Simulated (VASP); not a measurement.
# AlB3P4 (P4/mmm) in VASP: a series of runs, part 2 of 3

VASP 6.6.1.

## Step 4: Relaxation of cell and atoms, PBE

This run uses another cell than the first one, of 14.17 Å³/atom, 0.898 times its volume.

File INCAR:

```
PREC = Normal
ENCUT = 520
EDIFF = 1E-4
ISMEAR = 0
SIGMA = 0.15
LREAL = False
LASPH = True
NELM = 60
ALGO = Fast
ISIF = 3
LWAVE = False
LCHARG = False
GGA = PE
IBRION = 2
NSW = 24
EDIFFG = -0.08
KPAR = 4
```

File KPOINTS:

```
regular mesh
0
Gamma
  4 4 2
```

File POSCAR:

```
AlB3P4
1.0
    3.4200000000      0.0000000000      0.0000000000
    0.0000000000      3.4200000000      0.0000000000
    0.0000000000      0.0000000000      9.6900000000
Al B P
1 3 4
Direct
    0.0000000000      0.0000000000      0.0000000000
    0.5000000000      0.5000000000      0.7300000000
    0.0000000000      0.0000000000      0.5000000000
    0.5000000000      0.5000000000      0.2700000000
    0.0000000000      0.5000000000      0.6150000000
    0.5000000000      0.0000000000      0.3850000000
    0.0000000000      0.5000000000      0.1450000000
    0.5000000000      0.0000000000      0.8550000000
```

Command:

```console
cat potpaw_PBE.64/Al/POTCAR potpaw_PBE.64/B/POTCAR potpaw_PBE.64/P/POTCAR > POTCAR
mpirun -np 4 vasp_std > vasp.out
```

Run time: 18 s. Hardware: 4 MPI ranks of Intel Xeon Platinum 8488C (Sapphire Rapids), shared host; peak memory 0.16 GiB.

It converged, with:

```
Free energy                            : -47.5349 eV
Relaxed volume                         : 13.79 Å³/atom
Relaxed cell                           : a = 3.357 Å, b = 3.357 Å, c = 9.788 Å, α = 90.00°, β = 90.00°, γ = 90.00°
Space group after relaxing (to 0.05 Å) : P-4m2 (No. 115)
Energy gained by relaxing              : 57.0 meV/atom
Ionic steps                            : 8
Pressure after relaxing                : 0.0 GPa
Largest force after relaxing           : 0.054 eV/Å
Band gap on the k mesh                 : 0.49 eV, indirect (least direct gap 0.57 eV)
```

Forces on the atoms (eV/Å):
```
Al   0.000  0.000  0.000
B    0.000  0.000 -0.026
B    0.000  0.000  0.000
B    0.000  0.000  0.026
P    0.000  0.000  0.054
P    0.000  0.000 -0.054
P    0.000  0.000 -0.004
P    0.000  0.000  0.004
```

Stress tensor (GPa, compression positive):
```
 0.08  0.00  0.00
 0.00  0.08  0.00
 0.00  0.00 -0.06
```

Step by step:
| step | energy change (eV) | largest force (eV/Å) | pressure (GPa) | volume (Å³) |
| --- | --- | --- | --- | --- |
| 1 | 0.0000 | 2.8238 | -1.57 | 113.34 |
| 2 | -0.4004 | 0.7380 | -0.61 | 111.07 |
| 3 | -0.4037 | 0.6084 | -0.75 | 111.25 |
| 4 | -0.4410 | 0.2589 | 0.46 | 110.08 |
| 5 | -0.4447 | 0.3093 | 1.05 | 109.53 |
| 6 | -0.4546 | 0.0477 | -0.29 | 110.61 |
| 7 | -0.4547 | 0.0511 | -0.28 | 110.54 |
| 8 | -0.4563 | 0.0540 | 0.04 | 110.29 |

Final structure:
```yaml
crystal:
  lattice:
    - [3.35687, 0.00000, 0.00000]
    - [0.00000, 3.35687, 0.00000]
    - [0.00000, 0.00000, 9.78774]
  atoms:
    - { symbol: Al, position: [0.00000, 0.00000, 0.00000] }
    - { symbol: B, position: [0.50000, 0.50000, 0.72732] }
    - { symbol: B, position: [0.00000, 0.00000, 0.50000] }
    - { symbol: B, position: [0.50000, 0.50000, 0.27268] }
    - { symbol: P, position: [0.00000, 0.50000, 0.61343] }
    - { symbol: P, position: [0.50000, 0.00000, 0.38657] }
    - { symbol: P, position: [0.00000, 0.50000, 0.16087] }
    - { symbol: P, position: [0.50000, 0.00000, 0.83913] }
```

Levels at points of the mesh, in eV from the valence-band top:
| k point | band 12 | band 13 | band 14 | band 15 | band 16 | band 17 | band 18 | band 19 | band 20 | band 21 |
| --- | --- | --- | --- | --- | --- | --- | --- | --- | --- | --- |
| (0.00, 0.00, 0.00) | -2.27 | -2.27 | -0.63 | 0.00 | 0.00 | 0.57 | 0.58 | 1.37 | 1.45 | 2.82 |
| (0.50, 0.00, 0.00) | -2.73 | -2.68 | -2.20 | -2.10 | -0.37 | 1.62 | 2.18 | 2.75 | 3.21 | 3.46 |
| (0.50, 0.50, 0.00) | -5.37 | -4.45 | -4.18 | -4.18 | -3.71 | 0.74 | 0.74 | 0.81 | 1.08 | 4.37 |
| (0.00, 0.00, 0.50) | -2.03 | -2.03 | -1.66 | -0.32 | -0.32 | 0.49 | 0.60 | 1.56 | 1.74 | 2.26 |
| (0.50, 0.00, 0.50) | -3.15 | -2.78 | -2.73 | -2.70 | -0.37 | 2.30 | 2.62 | 2.69 | 2.98 | 3.33 |
| (0.50, 0.50, 0.50) | -4.80 | -4.76 | -4.48 | -4.48 | -4.36 | 1.63 | 1.63 | 1.85 | 2.35 | 2.37 |

Caveat: the k mesh is coarse (spacing up to 0.46 Å⁻¹), so the values aren't converged; the relaxation stopped at a loose force limit of 0.08 eV/Å, so its end isn't a converged minimum.

## Step 5: Relaxation of cell and atoms, PBE

This run uses another cell than the first one, of 16.56 Å³/atom, 1.050 times its volume.

INCAR: that of step 4 with these lines changed.

```diff
@@ -16,2 +16 @@
 EDIFFG = -0.08
-KPAR = 4
```

File KPOINTS:

```
regular mesh
0
Gamma
  3 3 3
```

File POSCAR:

```
AlB3P4
1.0
   -3.2116895000      3.2116895000      3.2116895000
    3.2116895000     -3.2116895000      3.2116895000
    3.2116895000      3.2116895000     -3.2116895000
Al B P
1 3 4
Direct
    0.0000000000      0.0000000000      0.0000000000
    0.5000000000      0.5000000000      0.0000000000
    0.5000000000      0.0000000000      0.5000000000
    0.0000000000      0.5000000000      0.5000000000
    0.6497041000      0.6497041000      0.6497041000
    0.3502959000      0.0000000000      0.0000000000
    0.0000000000      0.3502959000      0.0000000000
    0.0000000000      0.0000000000      0.3502959000
```

Potentials or basis: VASP PAW PBE potentials, release 64 (Al, B, P).

Command:

```console
cat potpaw_PBE.64/Al/POTCAR potpaw_PBE.64/B/POTCAR potpaw_PBE.64/P/POTCAR > POTCAR
mpirun -np 4 vasp_std > vasp.out
```

OUTCAR:

```text
PREC = Normal
   ENCUT = 520
   EDIFF = 1E-4
   ISMEAR = 0
   LREAL = False
   LASPH = True
   NELM = 60
   ISIF = 3
   GGA = PE
   IBRION = 2
   NSW = 24
   EDIFFG = -0.08

 ion  position               nearest neighbor table
   1  0.000  0.000  0.000-   5 1.95   6 1.95   7 1.95   8 1.95
   2  0.500  0.500  0.000-
   3  0.500  0.000  0.500-
   4  0.000  0.500  0.500-
   5  0.650  0.650  0.650-   1 1.95
   6  0.350  0.000  0.000-   1 1.95
   7  0.000  0.350  0.000-   1 1.95
   8  0.000  0.000  0.350-   1 1.95

  LATTYP: Found a body centered cubic cell.
 ALAT       =     6.4233790000

  Lattice vectors:

 A1 = (  -3.2116895000,   3.2116895000,   3.2116895000)
 A2 = (   3.2116895000,  -3.2116895000,   3.2116895000)
 A3 = (   3.2116895000,   3.2116895000,  -3.2116895000)

Analysis of symmetry for initial positions (statically):
=====================================================================
 Subroutine PRICEL returns:
 Original cell was already a primitive cell.

 Routine SETGRP: Setting up the symmetry group for a
 body centered cubic supercell.

 Subroutine GETGRP returns: Found 24 space group operations
 (whereof 24 operations were pure point group operations)
 out of a pool of 48 trial point group operations.

The static configuration has the point symmetry T_d .

Analysis of symmetry for dynamics (positions and initial velocities):
=====================================================================
 Subroutine PRICEL returns:
 Original cell was already a primitive cell.

 Routine SETGRP: Setting up the symmetry group for a
 body centered cubic supercell.

 Subroutine GETGRP returns: Found 24 space group operations
 (whereof 24 operations were pure point group operations)
 out of a pool of 48 trial point group operations.

[... 103 lines left out ...]
   NUPDOWN=      -1.0000    fix difference up-down
   EMIN   =  10.00;   EMAX   =-10.00  energy-range for DOS
   EFERMI =   0.00;   METHOD = LEGACY
   ISMEAR =     0;   SIGMA  =   0.15  broadening in eV -4-tet -1-fermi 0-gaus
   EFERMI_NEDOS =   21; number of points for ismear=-14 and -15
   IALGO  =     68    algorithm
   IMIX   =      4    mixing-type and parameters
     AMIX     =   0.40;   BMIX     =  1.00
     AMIX_MAG =   1.60;   BMIX_MAG =  1.00
  volume/ion in A,a.u.               =      16.56       111.78
  Fermi-wavevector in a.u.,A,eV,Ry     =   1.019463  1.926505 14.140588  1.039304
  Thomas-Fermi vector in A             =   2.152978
   LORBIT       =      0    0 simple, 1 ext, 2 COOP (PROOUT), +10 PAW based schemes
   GGA     = PE    functional components
   LHFCALC =     F    Hartree Fock is set to
   AEXX    =    0.0000 exact exchange contribution
   IVDW    =     0    specifies the selected vdW correction
   LEPSILON=     F    determine dielectric tensor
   LRPA    =     F    only Hartree local field effects (RPA)
 conjugate gradient relaxation of ions
 non-spin polarized calculation
 RMM-DIIS sequential band-by-band and
 Gauss-broadening in eV      SIGMA  =   0.15
  energy-cutoff  :      520.00
  volume of cell :      132.51
 maximum number of plane-waves:      3565
   NGX = 21   NGY = 21   NGZ = 21

--------------------------------------- Ionic step        1  -------------------------------------------

 number of electron      32.0000008 magnetization

 Free energy of the ion-electron system (eV)
  ---------------------------------------------------
  ext. energy  EPLUGINS =         0.00000000
  ---------------------------------------------------
  free energy    TOTEN  =       -26.99813436 eV

  energy without entropy =      -26.93477321  energy(sigma->0) =      -26.96645378

------------------------ aborting loop because EDIFF is reached ----------------------------------------

  FORCE on cell =-STRESS in cart. coord.  units (eV):
  Direction    XX          YY          ZZ          XY          YZ          ZX
  --------------------------------------------------------------------------------------
  -------------------------------------------------------------------------------------
  Total        8.2561171      8.2561171      8.2561171      0.0000000     -0.0000000      0.0000000
  in kB       99.8218881     99.8218881     99.8218881      0.0000000     -0.0000000      0.0000000
  external PRESSURE =      99.8218881 kB  Pullay stress =       0.0000000 kB
[... 337 lines left out ...]
  FREE ENERGIE OF THE ION-ELECTRON SYSTEM (eV)
  ---------------------------------------------------
  free  energy   TOTEN  =       -31.6308770534 eV

  energy  without entropy=      -31.5244344783  energy(sigma->0) =      -31.57765577

[... ionic steps 4 to 9 ...]

--------------------------------------- Ionic step       10  -------------------------------------------

 number of electron      31.9999996 magnetization

 E-fermi :  10.1044     XC(G=0): -11.7959
[... 194 lines left out ...]
--------------------------------------- Ionic step       12  -------------------------------------------

 number of electron      31.9999983 magnetization

 Free energy of the ion-electron system (eV)
  ---------------------------------------------------
  ext. energy  EPLUGINS =         0.00000000
  ---------------------------------------------------
  free energy    TOTEN  =       -35.67878219 eV

  energy without entropy =      -35.65955169  energy(sigma->0) =      -35.66916694

 E-fermi :   9.5085     XC(G=0): -11.6203

 val. band max:        9.3190218995   @ k =  -0.3333   0.3333   0.3333
 cond. band min:       9.6617751897   @ k =   0.3333   0.3333   0.0000
 fundamental gap:      0.3427532901
 Fermi energy:         9.5084740149
[... 141 lines left out ...]
  FREE ENERGIE OF THE ION-ELECTRON SYSTEM (eV)
  ---------------------------------------------------
  free  energy   TOTEN  =       -35.6787821904 eV

  energy  without entropy=      -35.6595516932  energy(sigma->0) =      -35.66916694

 reached required accuracy - stopping structural energy minimisation
```

OSZICAR:

```text
N       E                     dE             d eps       ncg     rms          rms(c)
DAV:   1     0.899394299257E+02    0.89939E+02   -0.12887E+04   192   0.112E+03
DAV:   2    -0.212007086072E+02   -0.11114E+03   -0.10276E+03   248   0.166E+02
DAV:   3    -0.286538805106E+02   -0.74532E+01   -0.71234E+01   264   0.405E+01
DAV:   4    -0.288271911369E+02   -0.17331E+00   -0.17284E+00   240   0.695E+00
[... 100 lines left out ...]
       N       E                     dE             d eps       ncg     rms          rms(c)
DAV:   1    -0.356853499340E+02   -0.12419E-01   -0.25435E-01   200   0.261E+00    0.537E-01
RMM:   2    -0.356803339031E+02    0.50160E-02   -0.11662E-02   192   0.585E-01    0.285E-01
RMM:   3    -0.356788716634E+02    0.14622E-02   -0.51975E-03   193   0.323E-01    0.868E-02
RMM:   4    -0.356787821904E+02    0.89473E-04   -0.38592E-04   160   0.125E-01
  12 F= -.35678782E+02 E0= -.35669167E+02  d E =-.481007E-01
```

CONTCAR:

```text
AlB3P4
   1.00000000000000
    -2.8479696634640490    2.8479696634640490    2.8479696634640490
     2.8479696634640490   -2.8479696634640490    2.8479696634640490
     2.8479696634640490    2.8479696634640490   -2.8479696634640490
  Al              B               P
     1     3     4
Direct
     0.0000000000000000    0.0000000000000000    0.0000000000000000
     0.5000000000000000    0.5000000000000000    0.0000000000000000
     0.5000000000000000    0.0000000000000000    0.5000000000000000
     0.0000000000000000    0.5000000000000000    0.5000000000000000
     0.5305684997562393    0.5305684997562393    0.5305684997562393
     0.4694315002437608    0.0000000000000000    0.0000000000000000
     0.0000000000000000    0.4694315002437608    0.0000000000000000
     0.0000000000000000    0.0000000000000000    0.4694315002437608

  0.00000000E+00  0.00000000E+00  0.00000000E+00
  0.00000000E+00  0.00000000E+00  0.00000000E+00
  0.00000000E+00  0.00000000E+00  0.00000000E+00
  0.00000000E+00  0.00000000E+00  0.00000000E+00
  0.00000000E+00  0.00000000E+00  0.00000000E+00
  0.00000000E+00  0.00000000E+00  0.00000000E+00
  0.00000000E+00  0.00000000E+00  0.00000000E+00
  0.00000000E+00  0.00000000E+00  0.00000000E+00
```

Run time: 26 s. Hardware: 4 MPI ranks of Intel Xeon Platinum 8488C (Sapphire Rapids), shared host; peak memory 0.13 GiB.

What came out:

```
Free energy                            : -35.6788 eV
Relaxed volume                         : 11.55 Å³/atom
Relaxed cell                           : a = 4.933 Å, b = 4.933 Å, c = 4.933 Å, α = 109.47°, β = 109.47°, γ = 109.47°
Space group after relaxing (to 0.05 Å) : I-43m (No. 217)
Energy gained by relaxing              : 1085.1 meV/atom
Ionic steps                            : 12
Pressure after relaxing                : -0.1 GPa
Largest force after relaxing           : 0.014 eV/Å
Band gap on the k mesh                 : 0.34 eV, indirect (least direct gap 0.71 eV)
```

Forces in eV/Å, atoms in the order of the input:
```
Al   0.000  0.000  0.000
B    0.000  0.000  0.000
B    0.000  0.000  0.000
B    0.000  0.000  0.000
P    0.008  0.008  0.008
P    0.008 -0.008 -0.008
P   -0.008  0.008 -0.008
P   -0.008 -0.008  0.008
```

Step by step:
```
step  energy change (eV)  largest force (eV/Å)  pressure (GPa)  volume (Å³)
   1              0.0000                9.0863            9.98       132.51
   2             -4.0541                0.3838          -17.05       153.31
   3             -4.6327                1.0419          -13.16       145.70
   4             -6.9603                1.0670          -10.29       121.16
   5             -8.3994                1.0132           -2.25        98.89
   6             -2.4613                0.8365           98.28        62.87
   7             -8.3399                1.5113            2.69        94.90
   8             -8.3531                1.4772            7.75        90.25
   9             -8.6205                0.0777            4.21        88.29
  10             -8.6325                0.0903            4.60        88.72
  11             -8.6748                0.0387           -1.37        93.77
  12             -8.6806                0.0142           -0.10        92.40
```

Final structure:
```
Al B P
1.0
    -2.84797    2.84797    2.84797
     2.84797   -2.84797    2.84797
     2.84797    2.84797   -2.84797
Al B P
1 3 4
Direct
  0.00000 0.00000 0.00000
  0.50000 0.50000 0.00000
  0.50000 0.00000 0.50000
  0.00000 0.50000 0.50000
  0.53057 0.53057 0.53057
  0.46943 0.00000 0.00000
  0.00000 0.46943 0.00000
  0.00000 0.00000 0.46943
```

Levels at points of the mesh, in eV from the valence-band top:
```tsv
k point	band 14	band 15	band 16	band 17	band 18	band 19
(0.00, 0.00, 0.00)	-0.90	-0.90	-0.90	1.33	3.42	3.42
```

Caveat: the k mesh is coarse (spacing up to 0.46 Å⁻¹), so the values aren't converged; the volume moved by over 15 % at a fixed basis, so the end points are rough; an odd mesh through Γ misses points on the zone boundary, where band edges often lie; the relaxation stopped at a loose force limit of 0.08 eV/Å, so its end isn't a converged minimum.

[end of part 2 of 3]
